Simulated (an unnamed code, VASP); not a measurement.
# InS (In2S2, 2 layers, AA') in two plane-wave programs, part 2 of 2

One calculation is typed for both programs; each brings its own data sets. How far apart do they land? Of the first pair: The structure shown is the start of the unnamed-code relaxation below; VASP solves that cell, so the two are compared at the walk's first step.

VASP 6.6.1 and the unnamed code.

So far: Set-up; the unnamed code: relaxation, PBE with D3(BJ); VASP: single point, PBE with D3(BJ), start cell, pair 1.

## Step 3: VASP: single point, PBE with D3(BJ), start cell, pair 1 (continued)

Level of this step: PBE with D3(BJ); plane waves and PAW (S, In_d) (VASP).

Numbers of over 12 decimals in the logs are rounded to 6 here.

From OUTCAR (step 3):

```text
ion  position               nearest neighbor table
   1  0.333  0.667  0.386-   5 2.50   5 2.50   5 2.50
   2  0.333  0.667  0.474-   6 2.50   6 2.50   6 2.50
   3  0.000  0.000  0.526-   7 2.50   7 2.50   7 2.50
   4  0.000  0.000  0.614-   8 2.50   8 2.50   8 2.50
   5  0.000  0.000  0.405-   1 2.50   1 2.50   1 2.50   6 2.84
   6  0.000  0.000  0.455-   2 2.50   2 2.50   2 2.50   5 2.84
   7  0.333  0.667  0.545-   3 2.50   3 2.50   3 2.50   8 2.84
   8  0.333  0.667  0.595-   4 2.50   4 2.50   4 2.50   7 2.84

  LATTYP: Found a hexagonal cell.
 ALAT       =     3.9000000000
 C/A-ratio  =    14.6218235897

 Subroutine GETGRP returns: Found 12 space group operations
 (whereof  6 operations were pure point group operations)

The static configuration has the point symmetry C_3v.
 The point group associated with its full space group is D_3d.

 Found     10 irreducible k-points:

   k-points           NKPTS =     10   k-points in BZ     NKDIM =     10   number of bands    NBANDS=     47

   dimension x,y,z NGX =    28 NGY =   28 NGZ =  378
   dimension x,y,z NGXF=    56 NGYF=   56 NGZF=  756

   ENCUT  =  400.0 eV  29.40 Ry    5.42 a.u.   6.36  6.36 92.99*2*pi/ulx,y,z

   NELECT =      76.0000    total number of electrons

 k-points in reciprocal lattice and weights: Automatic mesh
   0.00000000  0.00000000  0.00000000       0.016
   0.12500000  0.00000000  0.00000000       0.094
   0.25000000  0.00000000  0.00000000       0.094
   0.37500000  0.00000000  0.00000000       0.094
   0.50000000  0.00000000  0.00000000       0.047
   0.12500000  0.12500000  0.00000000       0.094
   0.25000000  0.12500000  0.00000000       0.188
   0.37500000  0.12500000  0.00000000       0.188
   0.25000000  0.25000000  0.00000000       0.094
   0.37500000  0.25000000  0.00000000       0.094

 dipolmoment           0.000000      0.000000      0.000009 electrons x Angstroem

 average (electrostatic) potential at core
       1 -94.0592       2 -94.0839       3 -94.0839       4 -94.0591       5-103.7790
       6-103.7855       7-103.7855       8-103.7789

 E-fermi :  -2.3682

 k-point     1 :       0.0000    0.0000    0.0000
  band No.  band energies     occupation
    ...
     34      -4.3386      2.00000
     35      -4.2819      2.00000
     36      -4.2819      2.00000
     37      -3.6675      2.00000
     38      -3.0265      2.00000
     39      -1.8506      0.00006
     40      -1.3499      0.00000
     41      -0.4053      0.00000
     42      -0.2474      0.00000
     43       1.9947      0.00000
    ...

 k-point     2 :       0.1250    0.0000    0.0000
  band No.  band energies     occupation
    ...
     34      -4.5383      2.00000
     35      -4.5044      2.00000
     36      -4.4332      2.00000
     37      -3.4302      2.00000
     38      -2.9834      1.99999
     39      -1.1514      0.00000
     40      -0.8548      0.00000
     41       0.2023      0.00000
     42       0.3452      0.00000
     43       1.3231      0.00000
    ...

 k-point     3 :       0.2500    0.0000    0.0000
  band No.  band energies     occupation
    ...
     34      -4.9192      2.00000
     35      -4.8642      2.00000
     36      -4.7729      2.00000
     37      -3.3440      2.00000
     38      -3.2152      2.00000
     39      -0.4556      0.00000
     40      -0.4097      0.00000
     41      -0.2278      0.00000
     42      -0.0132      0.00000
     43       1.5930      0.00000
    ...

 Edisp (eV)   -1.94666

  Total       2.19128     2.19128     1.48522     0.00000     0.00000     0.00000
  in kB       4.67392     4.67392     3.16793     0.00000     0.00000     0.00000
  external pressure =        4.17 kB  Pullay stress =        0.00 kB

  energy-cutoff  :      400.00
  volume of cell :      751.15
      direct lattice vectors                 reciprocal lattice vectors
     3.900000000  0.000000000  0.000000000     0.256410256  0.148038534  0.000000000
    -1.950000000  3.377499000  0.000000000     0.000000000  0.296077068  0.000000000
     0.000000000  0.000000000 57.025112000     0.000000000  0.000000000  0.017536134

 POSITION                                       TOTAL-FORCE (eV/Angst)
 -----------------------------------------------------------------------------------
     -0.00000      2.25167     22.00000         0.000000      0.000000     -0.627455
     -0.00000      2.25167     27.01256        -0.000000      0.000000      0.584593
      0.00000      0.00000     30.01256         0.000000     -0.000000     -0.584593
      0.00000      0.00000     35.02511        -0.000000      0.000000      0.627455
      0.00000      0.00000     23.08628         0.000000      0.000000      0.794276
      0.00000      0.00000     25.92628         0.000000      0.000000     -0.729043
     -0.00000      2.25167     31.09883         0.000000     -0.000000      0.729043
     -0.00000      2.25167     33.93883        -0.000000     -0.000000     -0.794276
 -----------------------------------------------------------------------------------
    total drift:                                0.000000     -0.000000      0.000527

  FREE ENERGIE OF THE ION-ELECTRON SYSTEM (eV)
  ---------------------------------------------------
  free  energy   TOTEN  =       -32.7251529484 eV

  energy  without entropy=      -32.7251517053  energy(sigma->0) =      -32.72515233

 vacuum level on the upper side and lower side of the slab         2.873         2.873

 total charge
# of ion       s       p       d       tot
------------------------------------------
    1        1.346   2.376   0.000   3.722
    2        1.348   2.375   0.000   3.723
    3        1.348   2.375   0.000   3.723
    4        1.346   2.376   0.000   3.722
    5        0.839   0.690   9.903  11.432
    6        0.840   0.690   9.902  11.432
    7        0.840   0.690   9.902  11.432
    8        0.839   0.690   9.903  11.432
--------------------------------------------------
tot          8.745  12.263  39.610  60.618

[... 3 further parts left out ...]
```

## Step 4: Side by side

Known differences besides the potentials themselves: the unnamed code cuts the interaction across the vacuum, VASP repeats the sheet with a dipole correction (LDIPOL); the cutoff is 420 eV in the unnamed code and 400 eV in VASP. Total energies have different zeros and are not compared.

Forces (eV/Å; atoms numbered as in POSCAR):

```csv
atom,"unnamed code x, y, z","VASP x, y, z"
S1,"0.000, 0.000, -0.619","0.000, 0.000, -0.627"
S2,"0.000, 0.000, 0.577","0.000, 0.000, 0.585"
S3,"0.000, 0.000, -0.577","0.000, 0.000, -0.585"
S4,"0.000, 0.000, 0.619","0.000, 0.000, 0.627"
In5,"0.000, 0.000, 0.787","0.000, 0.000, 0.794"
In6,"0.000, 0.000, -0.721","0.000, 0.000, -0.729"
In7,"0.000, 0.000, 0.721","0.000, 0.000, 0.729"
In8,"0.000, 0.000, -0.787","0.000, 0.000, -0.794"
```

The forces differ by 4.4 meV/Å r.m.s., which is 1.1 % of the r.m.s. force of 0.398 eV/Å (both taken over all components). VASP's last cycles still show a density residual of 3e-03, so its state may not be settled. Where the cell holds vacuum, a pressure given here is an average over it and none of the material.

## Step 5: unnamed code: relaxation, PBE with D3(BJ)

This run makes the geometry at which the two programs are then compared.

The structure compared here is the end of the unnamed-code relaxation.

This is the run of step 2 again, met here at its other cell.

## Step 6: VASP: single point, PBE with D3(BJ), relaxed cell, pair 2

The same cell, functional, mesh and smearing now go to VASP, with its own data sets.

INCAR

```
SYSTEM = InS
PREC = Accurate
ENCUT = 400
EDIFF = 1E-06
NELM = 120
ISMEAR = -1
SIGMA = 0.05
LREAL = .FALSE.
ALGO = Normal
GGA = PE
IVDW = 12
NBANDS = 47
LORBIT = 11
LWAVE = .FALSE.
LCHARG = .FALSE.
ISIF = 2
LDIPOL = .TRUE.
IDIPOL = 3
DIPOL = 0.5 0.5 0.5
LVHAR = .TRUE.
LASPH = .TRUE.
GGA_COMPAT = .FALSE.
EFERMI = MIDGAP
NELMDL = -8
KPAR = 2
```

POSCAR

```
InS
1.0
    3.8769409510      0.0000000000      0.0000000000
   -1.9384704755      3.3575293526      0.0000000000
    0.0000000000      0.0000000000     57.0251121992
S In
4 4
Direct
    0.3333333333      0.6666666667      0.3835357270
    0.3333333333      0.6666666667      0.4742717804
    0.0000000000      0.0000000000      0.5257282196
    0.0000000000      0.0000000000      0.6164642730
    0.0000000000      0.0000000000      0.4044409466
    0.0000000000      0.0000000000      0.4534970697
    0.3333333333      0.6666666667      0.5465029303
    0.3333333333      0.6666666667      0.5955590534
```

KPOINTS

```
Automatic mesh
0
Gamma
8 8 1
0 0 0
```

Potentials, in the order of the species: S and In_d (PBE family, release 64).

On the command line:

```sh
> mpirun -np 2 vasp_std
```

Log:

```text
[banner, memory and clock lines left out]
running    2 mpi-ranks, on    1 nodes
[...]
LDA part: xc-table for (Slater+PW92), standard interpolation
 [... a notice as in an earlier step ...]

 POSCAR, INCAR and KPOINTS ok, starting setup
[...]
entering main loop
       N       E                     dE             d eps       ncg     rms          rms(c)
DAV:   1     0.594398020635E+03    0.59440E+03   -0.27603E+04  1196   0.108E+03
DAV:   2     0.462080251484E+02   -0.54819E+03   -0.53848E+03  1144   0.304E+02
DAV:   3    -0.298639539317E+02   -0.76072E+02   -0.75400E+02  1224   0.143E+02
DAV:   4    -0.324168841152E+02   -0.25529E+01   -0.25457E+01  1122   0.307E+01
[...]
DAV:  27    -0.308942888785E+02   -0.15665E-05   -0.43375E-08   666   0.178E-03    0.863E-04
DAV:  28    -0.308942908150E+02   -0.19365E-05   -0.24345E-08   675   0.140E-03    0.338E-04
DAV:  29    -0.308942912857E+02   -0.47072E-06   -0.90920E-09   659   0.108E-03
   1 F= -.32845024E+02 E0= -.32845024E+02  d E =-.994179E-07
```

Parts of OUTCAR (step 6):

```text
 Edisp (eV)   -1.95073

  Total      -0.11412    -0.11412    -0.03366    -0.00000     0.00000    -0.00000
  in kB      -0.24631    -0.24631    -0.07266    -0.00000     0.00000    -0.00000
  external pressure =       -0.19 kB  Pullay stress =        0.00 kB

 POSITION                                       TOTAL-FORCE (eV/Angst)
 -----------------------------------------------------------------------------------
     -0.00000      2.23835     21.87117         0.000000     -0.000000     -0.005335
     -0.00000      2.23835     27.04540         0.000000     -0.000000      0.004673
      0.00000      0.00000     29.97971        -0.000000      0.000000     -0.004673
      0.00000      0.00000     35.15394        -0.000000      0.000000      0.005335
      0.00000      0.00000     23.06329         0.000000      0.000000      0.004527
      0.00000      0.00000     25.86072        -0.000000      0.000000     -0.003942
     -0.00000      2.23835     31.16439         0.000000      0.000000      0.003942
     -0.00000      2.23835     33.96182        -0.000000     -0.000000     -0.004527
 -----------------------------------------------------------------------------------
    total drift:                                0.000000     -0.000000     -0.000134

  FREE ENERGIE OF THE ION-ELECTRON SYSTEM (eV)
  ---------------------------------------------------
  free  energy   TOTEN  =       -32.8450244385 eV

  energy  without entropy=      -32.8450243391  energy(sigma->0) =      -32.84502439

[... 1 part as in an earlier step ...]

[... 2 further parts left out ...]
[key lines of the parts left out:]
E-fermi :  -2.4359
```

## Step 7: Side by side

Compared:

```csv
quantity,unnamed code,VASP,difference
gap on the k mesh (eV),1.393,1.407,-0.013
```

The largest component of a force difference here is 6 meV/Å. A gap on the mesh is an upper bound, since the band edges may lie between its points. Where the cell holds vacuum, a pressure given here is an average over it and none of the material.

## Step 8: Summary of results

| Item | Value |
| --- | --- |
| r.m.s. force difference (single point, PBE with D3(BJ), start cell, pair 1) | 1.1 % of the r.m.s. force |
| difference in gap on the k mesh (single point, PBE with D3(BJ), relaxed cell, pair 2) | -0.013 eV |

The r.m.s. force difference is 1.1 % of the r.m.s. force (single point, PBE with D3(BJ), start cell, pair 1), within the 3 % picked in this series as the mark of a large difference. Such differences can come from data sets, numerical settings and the points named under the comparisons, not from the functional's error against experiment.

[Lines on the potential files, build, host, timing and source positions are cut from VASP's logs without a mark.]

[Logs are printed without paths, hosts, clocks, repeated set-up lines and the standing remarks that a program may print on its own settings, such as how far it seeks lower states.]

[Hosts, paths, dates, database ids (printed as entryN), source tags and the programs' standing remarks are cut or masked in the printed files.]

[VASP runs that did not converge can be left out without a line of their own.]
